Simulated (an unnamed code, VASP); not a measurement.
# Cross-check of Al31O46 (amorphous Al2O3) between VASP and the unnamed code, part 2 of 2

Aim: how closely do two programs agree when they are given the same cell, functional and k mesh? Of the first pair: The structure shown is the start of the unnamed-code relaxation below; VASP solves that cell, so the two are compared at the walk's first step.

VASP 6.6.1 and the unnamed code.

So far. Step 3 (VASP: single point, PBE, start cell, pair 1): The run ends at a pressure of -2.04 GPa, with forces up to 1.5 eV/Å.

## 5. The unnamed code: relaxation, PBE

This run makes the geometry at which the two programs are then compared.

The structure compared here is the end of the unnamed-code relaxation.

This is the run of step 2 again, met here at its other cell.

## 6. VASP: single point, PBE, relaxed atoms in a fixed cell, pair 2

The same cell, functional, mesh and smearing now go to VASP, with its own data sets.

The input, INCAR:

```
SYSTEM = Al31O46
PREC = Accurate
ENCUT = 520
EDIFF = 1E-06
NELM = 200
ISMEAR = -1
SIGMA = 0.025
LREAL = Auto
ALGO = Normal
GGA = PE
NBANDS = 476
ISPIN = 2
MAGMOM = 0 0 -0 0 0 -0 -0 0 0 -0 -0 0 -0 0 0 0 -0 -0 0 -0 0 0 0 -0 0 0 0 -0 0 0 0 -0 0 -0 0 -0 -0 0 -0 0 -0 0 0 -0 0 0 0 0 0 0 0 0 0 0 -0 0 0 -0 0 0 -0 -0 0 -0 0 -0 -0 0 0 -0 -0 -0 -0 -0 0 -0 -0 -0 -0 0 -0 0 0 -0 0 -0 -0 0 -0 -0 0 -0 -0 -0 0 -0 0 0 0 -0 -0 0 0 -0 0 0 -0 0 -0 -0 -0 0 -0 -0 0 0 -0 0 -0 0 -0 -0 -0 0 0 0 0 -0 0 -0 -0 0 -0 -0 0 0 -0 -0 0 0 0 0 -0 -0 -0 0 -0 -0 -0 -0 0 0 -0 -0
LORBIT = 11
LWAVE = .FALSE.
LCHARG = .FALSE.
ISIF = 2
LASPH = .TRUE.
GGA_COMPAT = .FALSE.
```

The input, POSCAR:

```
Al31O46
1.0
   12.4819000000      0.0000000000      0.0000000000
    0.0000000000     12.4819000000      0.0000000000
    0.0000000000      0.0000000000     12.4819000000
Al O
62 92
Direct
    0.3083400000      0.6722900000      0.0182100000
    0.8500700000      0.9294100000      0.4639200000
[... 1 atom line left out ...]
    0.4393700000      0.8780700000      0.5313000000
[... 5 atom lines left out ...]
    0.8139000000      0.2105400000      0.2330200000
    0.4425900000      0.9414400000      0.2648900000
[... 1 atom line left out ...]
    0.1920900000      0.0638300000      0.1876600000
[... 3 atom lines left out ...]
    0.3226400000      0.0134600000      0.9726600000
    0.9416800000      0.0181900000      0.1618500000
[... 4 atom lines left out ...]
    0.6255100000      0.3068300000      0.3483600000
    0.4064300000      0.6665800000      0.2445700000
    0.7457100000      0.9307400000      0.0184000000
    0.2731100000      0.0062900000      0.3945800000
[... 1 atom line left out ...]
    0.4631900000      0.1989100000      0.4801600000
[... 6 atom lines left out ...]
    0.6240800000      0.0510100000      0.3182600000
    0.8364900000      0.8146400000      0.2332900000
[... 1 atom line left out ...]
    0.6727900000      0.1694100000      0.0782000000
[... 11 atom lines left out ...]
    0.6674500000      0.8156700000      0.4090700000
[... 4 atom lines left out ...]
    0.6090400000      0.7679800000      0.1662200000
[... 6 atom lines left out ...]
    0.4924100000      0.8385300000      0.9867100000
[... 2 atom lines left out ...]
    0.4477700000      0.9545300000      0.6434900000
[... 2 atom lines left out ...]
    0.7686400000      0.2718500000      0.3533700000
    0.5729100000      0.8268000000      0.5154000000
    0.3256100000      0.7895800000      0.5504500000
[... 3 atom lines left out ...]
    0.7948100000      0.2541300000      0.0967700000
    0.6513200000      0.6388900000      0.1166100000
[... 6 atom lines left out ...]
    0.4026600000      0.9260500000      0.4026200000
[... 4 atom lines left out ...]
    0.6199200000      0.6615500000      0.4306100000
[... 3 atom lines left out ...]
    0.9271400000      0.8659600000      0.3303000000
[... 6 atom lines left out ...]
    0.9262900000      0.1260900000      0.2645000000
    0.5700600000      0.1779300000      0.3842200000
[... 1 atom line left out ...]
    0.8266100000      0.9264900000      0.1417600000
[... 3 atom lines left out ...]
    0.7943900000      0.7876000000      0.4792800000
[... 2 atom lines left out ...]
    0.6988000000      0.1197400000      0.2119400000
[... 4 atom lines left out ...]
    0.1702700000      0.8818400000      0.3891200000
[... 2 atom lines left out ...]
    0.4793800000      0.7901800000      0.2257200000
[... 2 atom lines left out ...]
    0.5641000000      0.2321200000      0.0242000000
    0.3464100000      0.1324300000      0.4335900000
[... 3 atom lines left out ...]
    0.4263000000      0.9483400000      0.0384200000
[... 2 atom lines left out ...]
    0.3087600000      0.0021300000      0.2447100000
    0.7006400000      0.7915100000      0.2698300000
[... 4 atom lines left out ...]
    0.6923300000      0.0599400000      0.9844300000
[... 9 atom lines left out ...]
    0.7195700000      0.9640500000      0.3971200000
    0.6267400000      0.8494300000      0.0504600000
[... 2 atom lines left out ...]
    0.4564000000      0.6970700000      0.0209600000
    0.3068600000      0.6810400000      0.3437800000
[... 2 atom lines left out ...]
    0.6034900000      0.3599600000      0.2240100000
[... 2 atom lines left out ...]
    0.3288400000      0.1574100000      0.9383400000
```

The input, KPOINTS:

```
Automatic mesh
0
Gamma
1 1 1
0 0 0
```

Potentials, in the order of the species: Al and O (PBE family, release 64).

Started as:

```sh
$ export OMP_NUM_THREADS=3
$ mpirun -np 1 vasp_gam
```

What it wrote:

```text
[... set-up lines as in an earlier step ...]
 entering main loop
       N       E                     dE             d eps       ncg     rms          rms(c)
DAV:   1     0.633222494154E+04    0.63322E+04   -0.42236E+05  1928   0.150E+03
DAV:   2    -0.684750565712E+03   -0.70170E+04   -0.67748E+04  2368   0.355E+02
DAV:   3    -0.128683003172E+04   -0.60208E+03   -0.59769E+03  2256   0.110E+02
DAV:   4    -0.129879623505E+04   -0.11966E+02   -0.11918E+02  2224   0.170E+01
[...]
DAV:  17    -0.112739841766E+04    0.32712E-05   -0.53026E-05  2320   0.178E-02    0.150E-02
DAV:  18    -0.112739841577E+04    0.18894E-05   -0.33234E-05  2224   0.115E-02    0.717E-03
DAV:  19    -0.112739841548E+04    0.29158E-06   -0.44711E-06  2088   0.491E-03
   1 F= -.11273984E+04 E0= -.11273984E+04  d E =-.973164E-11  mag=     0.0000
```

Parts of OUTCAR (step 6):

```text
  Total      -36.4585424    -23.0944886    -15.2730887     -1.0579779     -7.7651460    -13.3969801
[...]
15        0.342   0.426   0.000   0.768
   16        0.332   0.409   0.000   0.740
   17        0.342   0.419   0.000   0.761
   18        0.343   0.421   0.000   0.764
   19        0.317   0.388   0.000   0.705
   20        0.304   0.363   0.000   0.668
   21        0.335   0.404   0.000   0.739
   22        0.345   0.435   0.000   0.780
   23        0.342   0.413   0.000   0.755
   24        0.342   0.421   0.000   0.764
   25        0.332   0.402   0.000   0.734
   26        0.303   0.379   0.000   0.682
   27        0.345   0.432   0.000   0.778
   28        0.343   0.428   0.000   0.770
[...]
--------------------------------------------------
tot        163.186 357.561   0.000 520.747

 magnetization (x)
# of ion       s       p       d       tot
------------------------------------------
    1       -0.000  -0.000   0.000  -0.000
    2        0.000   0.000   0.000   0.000
    3        0.000   0.000   0.000   0.000
    4       -0.000  -0.000   0.000  -0.000
    5       -0.000   0.000   0.000  -0.000
    6       -0.000  -0.000   0.000  -0.000
    7       -0.000  -0.000   0.000  -0.000
    8       -0.000  -0.000   0.000  -0.000
    9       -0.000  -0.000   0.000  -0.000
   10       -0.000  -0.000   0.000  -0.000
   11       -0.000  -0.000   0.000  -0.000
   12       -0.000  -0.000   0.000  -0.000
   13        0.000   0.000   0.000   0.000
[...]
--------------------------------------------------
tot         -0.000  -0.000   0.000  -0.000

[... 1 part as in an earlier step ...]

[... 1 further part left out ...]
[key lines of the parts left out:]
E-fermi :   4.1333
```

The run ends at a pressure of -2.05 GPa, with forces up to 0.056 eV/Å.

## 7. Side by side

Both answers:

| quantity | unnamed code | VASP | difference |
| --- | --- | --- | --- |
| gap on the k mesh (eV) | 2.594 | 2.595 | -0.002 |

The largest component of a force difference here is 36 meV/Å. A gap on the mesh is an upper bound, since the band edges may lie between its points.

## 8. Summary of results

```json
{
 "r.m.s. force difference (single point, PBE, start cell, pair 1)": "10 meV/Å",
 "difference in gap on the k mesh (single point, PBE, relaxed atoms in a fixed cell, pair 2)": "-0.0015 eV",
 "r.m.s. force difference (single point, PBE, relaxed atoms in a fixed cell, pair 2)": "10 meV/Å"
}
```

The r.m.s. force difference is 10 meV/Å (single point, PBE, start cell, pair 1), within the 12 meV/Å picked in this series as the mark of a large difference. Such differences can come from data sets, numerical settings and the points named under the comparisons, not from the functional's error against experiment.

[Lines on the potential files, build, host, timing and source positions are cut from VASP's logs without a mark.]

[Logs are printed without paths, hosts, clocks, repeated set-up lines and the standing remarks that a program may print on its own settings, such as how far it seeks lower states.]

[Hosts, paths, dates, database ids (printed as entryN), source tags and the programs' standing remarks are cut or masked in the printed files.]

[VASP runs that did not converge can be left out without a line of their own.]
